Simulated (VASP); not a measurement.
Method: PBE GGA, VASP's PBE PAW potentials (set 64) (plane waves; VASP).

A VASP calculation is set up with these files.

POSCAR:
```
CdI2
1
    4.2464560000     0.0000000000     0.0000000000
   -2.1232280000     3.6775390000     0.0000000000
    0.0000000000     0.0000000000    36.0090620000
Cd I
5 10
Direct
  0.6666670000   0.3333330000   0.8001500000
  0.3333330000   0.6666670000   0.1998500000
  0.0000000000   0.0000000000   0.4000600000
  0.0000000000   0.0000000000   0.5999400000
  0.0000000000   0.0000000000   0.0000000000
  0.6666670000   0.3333330000   0.9526800000
  0.3333330000   0.6666670000   0.0473200000
  0.6666670000   0.3333330000   0.1525600000
  0.3333330000   0.6666670000   0.8474400000
  0.3333330000   0.6666670000   0.4473100000
  0.6666670000   0.3333330000   0.5526900000
  0.6666670000   0.3333330000   0.3526800000
  0.3333330000   0.6666670000   0.6473200000
  0.0000000000   0.0000000000   0.7528000000
  0.0000000000   0.0000000000   0.2472000000
```

INCAR:
```
SYSTEM  =  CdI2
PREC  =  Accurate; ENCUT  =  300; LREAL  =  Auto
LASPH  =  T
EDIFF  =  1E-05; NELM  =  100; ALGO  =  Normal
LMAXMIX  =  4
ISMEAR  =  0; SIGMA  =  0.01
GGA  =  PE
ISIF  =  2
LWAVE  =  F; LCHARG  =  F
```

### KPOINTS
```
Automatic mesh
0
Gamma
7 7 1
0 0 0
```

POTCAR, in this order: Cd I (PBE.64 set). Program: vasp_std.

Task: What will the output report for the number of irreducible k-points (NKPTS), largest plane-wave count, number of space-group operations, FFT grid (NGX, NGY, NGZ)?

Result: 
```yaml
number of irreducible k-points (NKPTS): 8
largest_plane_wave_count: 6694
number_of_space_group_operations: 12
FFT grid (NGX, NGY, NGZ): 24 × 24 × 210
```

The structure comes from a computed database's CdI2 entry; how it stands against other phases isn't given here. The cell was not relaxed at this level. The run is one of a series of settings (EDIFF = 1E-05 against the base run), some of them coarse on purpose.
